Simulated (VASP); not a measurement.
# AlTlS2 (P4/mmm) in VASP: further runs

Aim: see how the results for AlTlS2 move with the level of theory and the settings. Levels: PBE, LDA. Tasks: single point.

Program: VASP 6.6.1. These are calculated values, not measurements. Logs are shortened: lines on timing, memory, paths and dates and some standing lists are left out, and cuts for length are marked.

**1. The structure**

It takes space group P4/mmm (No. 123, tetragonal). Conventional cell: a = 4.005 Å, b = 4.005 Å, c = 5.329 Å, α = 90.00°, β = 90.00°, γ = 90.00°. Around Tl (site symmetry 4/mmm) lie 6 S at 2.66 to 2.83 Å. Around S (site symmetry 4/mmm) lie 2 Tl at 2.66 Å and 4 Al at 2.83 Å. Around S (site symmetry 4/mmm) lie 2 Al at 2.66 Å and 4 Tl at 2.83 Å. Al (site symmetry 4/mmm) is surrounded by 6 S at 2.66 to 2.83 Å.

The cell was built by a generator and needn't be a form met in nature.

**2. Single point, PBE**

File INCAR:

```
PREC     = Accurate       # precision mode
ENCUT    = 520            # plane-wave cutoff, eV
EDIFF    = 1E-7           # SCF threshold, eV
ISMEAR   = -1             # smearing method
SIGMA    = 0.02           # smearing width, eV
LREAL    = False          # projectors in reciprocal space
LASPH    = True           # aspherical terms in the spheres
NELM     = 100            # most SCF steps
ALGO     = Fast           # electronic algorithm
ISIF     = 2              # what is computed and relaxed
LWAVE    = False          # write WAVECAR
LCHARG   = True           # write CHGCAR
GGA      = PE             # functional
LELF     = True           # ELF
LVHAR    = True         
NBANDS   = 22             # bands
```

File KPOINTS:

```
Automatic mesh
0
Gamma
  6 6 4
```

File POSCAR:

```
AlTlS2
1.0
    4.0045938007      0.0000000000      0.0000000000
    0.0000000000      4.0045938007      0.0000000000
    0.0000000000      0.0000000000      5.3291993313
Tl S Al
1 2 1
Direct
    0.0000000000      0.0000000000      0.0000000000
    0.0000000000      0.0000000000      0.5000000000
    0.5000000000      0.5000000000      0.0000000000
    0.5000000000      0.5000000000      0.5000000000
```

Potentials or basis: VASP PAW PBE potentials, release 64 (Tl_d, S, Al).

Command:

```bash
cat potpaw_PBE.64/Tl_d/POTCAR potpaw_PBE.64/S/POTCAR potpaw_PBE.64/Al/POTCAR > POTCAR
mpirun -np 1 vasp_std > vasp.out
```

OUTCAR:

```text
PREC = Accurate
   ENCUT = 520
   EDIFF = 1E-7
   ISMEAR = -1
   LREAL = False
   LASPH = True
   NELM = 100
   ISIF = 2
   GGA = PE

 ion  position               nearest neighbor table
   1  0.000  0.000  0.000-   2 2.66   2 2.66   3 2.83   3 2.83   3 2.83   3 2.83
   2  0.000  0.000  0.500-   1 2.66   1 2.66   4 2.83   4 2.83   4 2.83   4 2.83
   3  0.500  0.500  0.000-   4 2.66   4 2.66   1 2.83   1 2.83   1 2.83   1 2.83
   4  0.500  0.500  0.500-   3 2.66   3 2.66   2 2.83   2 2.83   2 2.83   2 2.83

  LATTYP: Found a simple tetragonal cell.
 ALAT       =     4.0045938007
 C/A-ratio  =     1.3307715081

  Lattice vectors:

 A1 = (   4.0045938007,   0.0000000000,   0.0000000000)
 A2 = (   0.0000000000,   4.0045938007,   0.0000000000)
 A3 = (   0.0000000000,   0.0000000000,   5.3291993313)

Analysis of symmetry for initial positions (statically):
=====================================================================
 Subroutine PRICEL returns:
 Original cell was already a primitive cell.

 Routine SETGRP: Setting up the symmetry group for a
 simple tetragonal supercell.

 Subroutine GETGRP returns: Found 16 space group operations
 (whereof 16 operations were pure point group operations)
 out of a pool of 16 trial point group operations.

The static configuration has the point symmetry D_4h.

Analysis of symmetry for dynamics (positions and initial velocities):
=====================================================================
 Subroutine PRICEL returns:
 Original cell was already a primitive cell.

 Routine SETGRP: Setting up the symmetry group for a
 simple tetragonal supercell.

 Subroutine GETGRP returns: Found 16 space group operations
 (whereof 16 operations were pure point group operations)
 out of a pool of 16 trial point group operations.

The dynamic configuration has the point symmetry D_4h.

 Subroutine INISYM returns: Found 16 space group operations
 (whereof 16 operations are pure point group operations),
 and found     1 'primitive' translations

----------------------------------------------------------------------------------------

                                     Primitive cell

  volume of cell :      85.4632

  direct lattice vectors                    reciprocal lattice vectors
     4.004593801  0.000000000  0.000000000     0.249713217  0.000000000  0.000000000
     0.000000000  4.004593801  0.000000000     0.000000000  0.249713217  0.000000000
     0.000000000  0.000000000  5.329199331     0.000000000  0.000000000  0.187645449

  length of vectors
     4.004593801  4.004593801  5.329199331     0.249713217  0.249713217  0.187645449

  position of ions in fractional coordinates (direct lattice)
     0.000000000  0.000000000  0.000000000
     0.000000000  0.000000000  0.500000000
     0.500000000  0.500000000  0.000000000
     0.500000000  0.500000000  0.500000000

  ion indices of the primitive-cell ions
   primitive index   ion index
                 1           1
                 2           2
                 3           3
                 4           4

----------------------------------------------------------------------------------------

 KPOINTS: Automatic mesh

Automatic generation of k-mesh.
 Grid dimensions read from file:
 generate k-points for:    6    6    4

 Generating k-lattice:

  Cartesian coordinates                     Fractional coordinates (reciprocal lattice)
     0.041618869  0.000000000  0.000000000     0.166666667  0.000000000  0.000000000
     0.000000000  0.041618869  0.000000000     0.000000000  0.166666667  0.000000000
     0.000000000  0.000000000  0.046911362     0.000000000  0.000000000  0.250000000

  Length of vectors
     0.041618869  0.041618869  0.046911362

  Shift w.r.t. Gamma in fractional coordinates (k-lattice)
     0.000000000  0.000000000  0.000000000

 Subroutine IBZKPT returns following result:
 ===========================================

 Found     30 irreducible k-points:

 Following reciprocal coordinates:
            Coordinates               Weight
  0.000000  0.000000  0.000000      1.000000
  0.166667  0.000000  0.000000      4.000000
  0.333333  0.000000  0.000000      4.000000
  0.500000  0.000000  0.000000      2.000000
  0.166667  0.166667  0.000000      4.000000
  0.333333  0.166667  0.000000      8.000000
[... 16 lines left out ...]
  0.333333  0.000000  0.500000      4.000000
  0.500000  0.000000  0.500000      2.000000
 [... further k-points ...]
   k-points           NKPTS =     30   k-points in BZ     NKDIM =     30   number of bands    NBANDS=     22
   number of dos      NEDOS =    301   number of ions     NIONS =      4
   total plane-waves  NPLWV =  36000
   dimension x,y,z NGX =    30 NGY =   30 NGZ =   40
   dimension x,y,z NGXF=    60 NGYF=   60 NGZF=   80
   ions per type =               1   2   1
   NGX,Y,Z   is equivalent  to a cutoff of  12.45, 12.45, 12.48 a.u.
   NGXF,Y,Z  is equivalent  to a cutoff of  24.91, 24.91, 24.96 a.u.
 SYSTEM =  unknown system
   PREC   = accura    normal or accurate (medium, high low for compatibility)
   ISTART =      0    job   : 0-new  1-cont  2-samecut
   ICHARG =      2    charge: 1-file 2-atom 10-const
   ISPIN  =      1    spin polarized calculation?
   LNONCOLLINEAR =      F non collinear calculations
   LSORBIT =      F    spin-orbit coupling
   LASPH  =      T    aspherical Exc in radial PAW
   ENCUT  =  520.0 eV  38.22 Ry    6.18 a.u.   7.45  7.45  9.91*2*pi/ulx,y,z
   NELM   =    100;   NELMIN=  2; NELMDL= -5     # of ELM steps
   EDIFF  = 0.1E-06   stopping-criterion for ELM
   LREAL  =      F    real-space projection
   EDIFFG = 0.1E-05   stopping-criterion for IOM
   NSW    =      0    number of steps for IOM
   IBRION =     -1    ionic relax: 0-MD 1-quasi-New 2-CG
   NFREE  =      0    steps in history (QN), initial steepest desc. (CG)
   ISIF   =      2    stress and relaxation
   ISYM   =      2    0-nonsym 1-usesym 2-fastsym
   POTIM  = 0.5000    time-step for ionic-motion
   TEBEG  =    0.0;   TEEND  =   0.0 temperature during run
   PSTRESS=    0.0 pullay stress
   NELECT =      28.0000    total number of electrons
   NUPDOWN=      -1.0000    fix difference up-down
   EMIN   =  10.00;   EMAX   =-10.00  energy-range for DOS
   EFERMI =   0.00;   METHOD = LEGACY
   ISMEAR =    -1;   SIGMA  =   0.02  broadening in eV -4-tet -1-fermi 0-gaus
   EFERMI_NEDOS =   21; number of points for ismear=-14 and -15
   IALGO  =     68    algorithm
   IMIX   =      4    mixing-type and parameters
     AMIX     =   0.40;   BMIX     =  1.00
     AMIX_MAG =   1.60;   BMIX_MAG =  1.00
  volume/ion in A,a.u.               =      21.37       144.18
  Fermi-wavevector in a.u.,A,eV,Ry     =   1.128586  2.132718 17.329818  1.273706
  Thomas-Fermi vector in A             =   2.265276
   LORBIT       =      0    0 simple, 1 ext, 2 COOP (PROOUT), +10 PAW based schemes
   GGA     = PE    functional components
   LHFCALC =     F    Hartree Fock is set to
   AEXX    =    0.0000 exact exchange contribution
   IVDW    =     0    specifies the selected vdW correction
   LEPSILON=     F    determine dielectric tensor
   LRPA    =     F    only Hartree local field effects (RPA)
 non-spin polarized calculation
 RMM-DIIS sequential band-by-band and
  energy-cutoff  :      520.00
  volume of cell :       85.46
 maximum number of plane-waves:      2347
 NGX is ok and might be reduce to    30
   NGX = 15   NGY = 15   NGZ = 19

 number of electron      28.0000012 magnetization

 Free energy of the ion-electron system (eV)
  ---------------------------------------------------
  ext. energy  EPLUGINS =         0.00000000
  ---------------------------------------------------
  free energy    TOTEN  =       -15.07974960 eV

  energy without entropy =      -15.07741374  energy(sigma->0) =      -15.07858167

 E-fermi :   6.3753     XC(G=0):  -9.9085

 val. band max:        6.3425277210   @ k =   0.1667   0.0000   0.2500
 cond. band min:       6.4235641884   @ k =   0.0000   0.0000   0.5000
 fundamental gap:      0.0810364674
 Fermi energy:         6.3753166747

 k-point     1 :       0.0000    0.0000    0.0000
  band No.  band energies     occupation
      1      -8.0792      2.00000
      2      -7.1366      2.00000
      3      -4.9938      2.00000
      4      -4.8906      2.00000
      5      -4.8759      2.00000
      6      -4.8759      2.00000
[... 14 lines left out ...]
     21      13.5792      0.00000
     22      13.8251      0.00000

 k-point     2 :       0.1667    0.0000    0.0000
  band No.  band energies     occupation
      1      -7.9465      2.00000
      2      -7.0733      2.00000
      3      -4.9692      2.00000
      4      -4.9355      2.00000
      5      -4.8994      2.00000
      6      -4.8736      2.00000
[... 14 lines left out ...]
     21      13.1652      0.00000
     22      13.3465      0.00000

 k-point     3 :       0.3333    0.0000    0.0000
  band No.  band energies     occupation
      1      -7.6437      2.00000
      2      -6.9245      2.00000
      3      -5.0220      2.00000
      4      -4.9449      2.00000
      5      -4.9415      2.00000
      6      -4.8690      2.00000
[... 14 lines left out ...]
     21      12.6014      0.00000
     22      13.2523      0.00000
[... 476 lines left out ...]
 k-point    23 :       0.3333    0.0000    0.5000
  band No.  band energies     occupation
      1      -7.0356      2.00000
      2      -6.9559      2.00000
      3      -5.2037      2.00000
      4      -5.0209      2.00000
      5      -4.9841      2.00000
      6      -4.9131      2.00000
[... 14 lines left out ...]
     21      10.7148      0.00000
     22      13.3557      0.00000

 k-point    24 :       0.5000    0.0000    0.5000
  band No.  band energies     occupation
      1      -6.9321      2.00000
      2      -6.7412      2.00000
      3      -5.2617      2.00000
      4      -5.0624      2.00000
      5      -5.0200      2.00000
      6      -4.8872      2.00000
[... 14 lines left out ...]
     21      10.0039      0.00000
     22      15.3151      0.00000

 [... further k-points ...]

------------------------ aborting loop because EDIFF is reached ----------------------------------------

  FORCE on cell =-STRESS in cart. coord.  units (eV):
  Direction    XX          YY          ZZ          XY          YZ          ZX
  --------------------------------------------------------------------------------------
  -------------------------------------------------------------------------------------
  Total        0.5443737      0.5443737      1.0919490      0.0000000      0.0000000      0.0000000
  in kB       10.2053720     10.2053720     20.4707624      0.0000000      0.0000000      0.0000000
  external PRESSURE =      13.6271688 kB  Pullay stress =       0.0000000 kB

 VOLUME and BASIS-vectors are now :
 -----------------------------------------------------------------------------
  energy-cutoff  :      520.00
  volume of cell :       85.46
      direct lattice vectors                 reciprocal lattice vectors
     4.004593801  0.000000000  0.000000000     0.249713217  0.000000000  0.000000000
     0.000000000  4.004593801  0.000000000     0.000000000  0.249713217  0.000000000
     0.000000000  0.000000000  5.329199331     0.000000000  0.000000000  0.187645449

 POSITION                                       TOTAL-FORCE (eV/Angst)
 -----------------------------------------------------------------------------------
      0.00000      0.00000      0.00000         0.000000      0.000000      0.000000
      0.00000      0.00000      2.66460         0.000000      0.000000      0.000000
      2.00230      2.00230      0.00000         0.000000      0.000000      0.000000
      2.00230      2.00230      2.66460         0.000000      0.000000      0.000000
 -----------------------------------------------------------------------------------
    total drift:                                0.000000      0.000000      0.000000

  FREE ENERGIE OF THE ION-ELECTRON SYSTEM (eV)
  ---------------------------------------------------
  free  energy   TOTEN  =       -15.0797496029 eV

  energy  without entropy=      -15.0774137449  energy(sigma->0) =      -15.07858167
```

Wall time 48 s (1 thread of Intel Xeon Platinum 8488C (Sapphire Rapids), shared host); peak memory 0.21 GiB.

What came out:

- Free energy: -15.0797 eV
- Pressure: 1.4 GPa
- Band gap on the k mesh: none (metal or under the smearing width)

Stress tensor (GPa, compression positive):
```
1.02 0.00 0.00
0.00 1.02 0.00
0.00 0.00 2.05
```

(Continued in part 2 of 2.)
